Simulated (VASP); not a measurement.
Level of theory: r2SCAN meta-GGA, VASP's PBE PAW potentials (set 64) (plane waves; VASP).

VASP ran on this input.

File POSCAR:
```
TiN
1
    0.0000000000     2.1200000000     2.1200000000
    2.1200000000     0.0000000000     2.1200000000
    2.1200000000     2.1200000000     0.0000000000
Ti N
1 1
Direct
  0.0000000000   0.0000000000   0.0000000000
  0.5000000000   0.5000000000   0.5000000000
```

INCAR:
```
# general
SYSTEM  = TiN
PREC    = Accurate
ENCUT   = 520
LREAL   = F
LASPH   = T

# electronic loop
EDIFF   = 1E-6
NELM    = 100
ALGO    = Normal
LMAXMIX = 4
LMIXTAU = T

# smearing
ISMEAR  = 1
SIGMA   = 0.1

# functional
METAGGA = R2SCAN

# ions
IBRION  = 2
NSW     = 60
ISIF    = 3
EDIFFG  = -0.01

# output
LWAVE   = F
LCHARG  = F
```

### KPOINTS
```
Automatic mesh
0
gamma
13 13 13
0 0 0
```

POTCAR, in this order: Ti_sv N (PBE.64 set). Program: vasp_std.

Output of the run:

File OUTCAR:
```
 ion  position               nearest neighbor table
   1  0.000  0.000  0.000-   2 2.12   2 2.12   2 2.12   2 2.12   2 2.12   2 2.12
   2  0.500  0.500  0.500-   1 2.12   1 2.12   1 2.12   1 2.12   1 2.12   1 2.12
  LATTYP: Found a face centered cubic cell.
 ALAT       =     4.2400000000
 Subroutine PRICEL returns:
 Original cell was already a primitive cell.
 Subroutine GETGRP returns: Found 48 space group operations
The static configuration has the point symmetry O_h .
The dynamic configuration has the point symmetry O_h .
 Subroutine INISYM returns: Found 48 space group operations
 Subroutine IBZKPT returns following result:
 Found     84 irreducible k-points:

 Following reciprocal coordinates:
            Coordinates               Weight
  0.000000  0.000000  0.000000      1.000000
  0.076923  0.000000  0.000000      8.000000
  0.153846  0.000000  0.000000      8.000000
  0.230769  0.000000  0.000000      8.000000
  0.307692  0.000000  0.000000      8.000000
  0.384615  0.000000  0.000000      8.000000
  0.461538  0.000000  0.000000      8.000000
  0.076923  0.076923  0.000000      6.000000
  0.153846  0.076923  0.000000     24.000000
  0.230769  0.076923  0.000000     24.000000
  0.307692  0.076923  0.000000     24.000000
  0.384615  0.076923  0.000000     24.000000
  0.461538  0.076923  0.000000     24.000000
 -0.461538  0.076923  0.000000     24.000000
 -0.384615  0.076923  0.000000     24.000000
 -0.307692  0.076923  0.000000     24.000000
 -0.230769  0.076923  0.000000     24.000000
 -0.153846  0.076923  0.000000     24.000000
 -0.076923  0.076923  0.000000     12.000000
  0.153846  0.153846  0.000000      6.000000
  0.230769  0.153846  0.000000     24.000000
  0.307692  0.153846  0.000000     24.000000
  0.384615  0.153846  0.000000     24.000000
  0.461538  0.153846  0.000000     24.000000
 -0.461538  0.153846  0.000000     24.000000
 -0.384615  0.153846  0.000000     24.000000
 -0.307692  0.153846  0.000000     24.000000
 -0.230769  0.153846  0.000000     24.000000
 -0.153846  0.153846  0.000000     12.000000
  0.230769  0.230769  0.000000      6.000000
  0.307692  0.230769  0.000000     24.000000
  0.384615  0.230769  0.000000     24.000000
  0.461538  0.230769  0.000000     24.000000
 -0.461538  0.230769  0.000000     24.000000
 -0.384615  0.230769  0.000000     24.000000
 -0.307692  0.230769  0.000000     24.000000
 -0.230769  0.230769  0.000000     12.000000
  0.307692  0.307692  0.000000      6.000000
  0.384615  0.307692  0.000000     24.000000
  0.461538  0.307692  0.000000     24.000000
   k-points           NKPTS =     84   k-points in BZ     NKDIM =     84   number of bands    NBANDS=     12
   number of dos      NEDOS =    301   number of ions     NIONS =      2
   total plane-waves  NPLWV =  13824
   dimension x,y,z NGX =    24 NGY =   24 NGZ =   24
   dimension x,y,z NGXF=    48 NGYF=   48 NGZF=   48
   ions per type =               1   1
   PREC   = accura    normal or accurate (medium, high low for compatibility)
   ISTART =      0    job   : 0-new  1-cont  2-samecut
   ICHARG =      2    charge: 1-file 2-atom 10-const
   ISPIN  =      1    spin polarized calculation?
   LNONCOLLINEAR =      F non collinear calculations
   LSORBIT =      F    spin-orbit coupling
   INIWAV =      1    electr: 0-lowe 1-rand  2-diag
   ENCUT  =  520.0 eV  38.22 Ry    6.18 a.u.   5.57  5.57  5.57*2*pi/ulx,y,z
   NELM   =    100;   NELMIN=  2; NELMDL= -5     # of ELM steps
   EDIFF  = 0.1E-05   stopping-criterion for ELM
   LREAL  =      F    real-space projection
   NLSPLINE    = F    spline interpolate recip. space projectors
   LMAXMIX     =    4 max onsite mixed and CHGCAR
...
```

OSZICAR:
```
       N       E                     dE             d eps       ncg     rms          rms(c)
DAV:   1     0.138318452776E+03    0.13832E+03   -0.92345E+03  2016   0.174E+03
DAV:   2    -0.221041561420E+02   -0.16042E+03   -0.15433E+03  2152   0.433E+02
DAV:   3    -0.351535540222E+02   -0.13049E+02   -0.12710E+02  2492   0.120E+02
DAV:   4    -0.358623649093E+02   -0.70881E+00   -0.70630E+00  2824   0.263E+01
DAV:   5    -0.358852909759E+02   -0.22926E-01   -0.22922E-01  2640   0.406E+00    0.193E+01
DAV:   6    -0.254002037683E+02    0.10485E+02   -0.26948E+01  2656   0.862E+01    0.452E+00
DAV:   7    -0.260472392729E+02   -0.64704E+00   -0.24122E+00  2396   0.213E+01    0.434E+00
DAV:   8    -0.259968109206E+02    0.50428E-01   -0.23061E-01  2296   0.620E+00    0.223E+00
DAV:   9    -0.259953606116E+02    0.14503E-02   -0.10824E-01  2380   0.360E+00    0.695E-01
DAV:  10    -0.260032235027E+02   -0.78629E-02   -0.62945E-02  2040   0.287E+00    0.300E-01
DAV:  11    -0.260155456119E+02   -0.12322E-01   -0.19669E-02  2092   0.172E+00    0.145E-01
DAV:  12    -0.260166631575E+02   -0.11175E-02   -0.73201E-03  3068   0.728E-01    0.121E-01
DAV:  13    -0.260164463069E+02    0.21685E-03   -0.19994E-04  2144   0.158E-01    0.895E-02
DAV:  14    -0.260164264445E+02    0.19862E-04   -0.23263E-04  2180   0.172E-01    0.341E-02
DAV:  15    -0.260163931010E+02    0.33344E-04   -0.32424E-05  2852   0.608E-02    0.103E-02
DAV:  16    -0.260163980733E+02   -0.49723E-05   -0.65490E-06  2380   0.236E-02    0.464E-03
DAV:  17    -0.260163905491E+02    0.75242E-05   -0.11079E-06  1168   0.173E-02    0.301E-03
DAV:  18    -0.260163921152E+02   -0.15661E-05   -0.54428E-07  1020   0.114E-02    0.109E-03
DAV:  19    -0.260163903709E+02    0.17444E-05   -0.17625E-07  1032   0.617E-03    0.659E-04
DAV:  20    -0.260163906565E+02   -0.28567E-06   -0.42066E-08  1016   0.266E-03
   1 F= -.26016391E+02 E0= -.26016173E+02  d E =-.260164E+02
```

OUTCAR:
```
------------------------ aborting loop because EDIFF is reached ----------------------------------------
  FORCE on cell =-STRESS in cart. coord.  units (eV):
  Direction    XX          YY          ZZ          XY          YZ          ZX
  --------------------------------------------------------------------------------------
  Total       -0.0113505     -0.0113505     -0.0113505      0.0000000     -0.0000000     -0.0000000
  in kB       -0.9543066     -0.9543066     -0.9543066      0.0000000     -0.0000000     -0.0000000
  external PRESSURE =      -0.9543066 kB  Pullay stress =       0.0000000 kB
  volume of cell :       19.06
      direct lattice vectors                 reciprocal lattice vectors
     0.000000000  2.120000000  2.120000000    -0.235849057  0.235849057  0.235849057
     2.120000000  0.000000000  2.120000000     0.235849057 -0.235849057  0.235849057
     2.120000000  2.120000000  0.000000000     0.235849057  0.235849057 -0.235849057
 POSITION                                       TOTAL-FORCE (eV/Angst)
 -----------------------------------------------------------------------------------
      0.00000      0.00000      0.00000         0.000000      0.000000      0.000000
      2.12000      2.12000      2.12000        -0.000000     -0.000000      0.000000
 -----------------------------------------------------------------------------------
    total drift:                                0.000000     -0.000000     -0.000000
  FREE ENERGIE OF THE ION-ELECTRON SYSTEM (eV)
  ---------------------------------------------------
  free  energy   TOTEN  =       -26.0163906565 eV

  energy  without entropy=      -26.0157390569  energy(sigma->0) =      -26.01617346

 reached required accuracy - stopping structural energy minimisation
```
(Selected blocks of OUTCAR.)

The compound is TiN in the rock salt structure. The cell was not relaxed at this level. The electron count is odd and the run is not spin-polarised, which forces a metal.
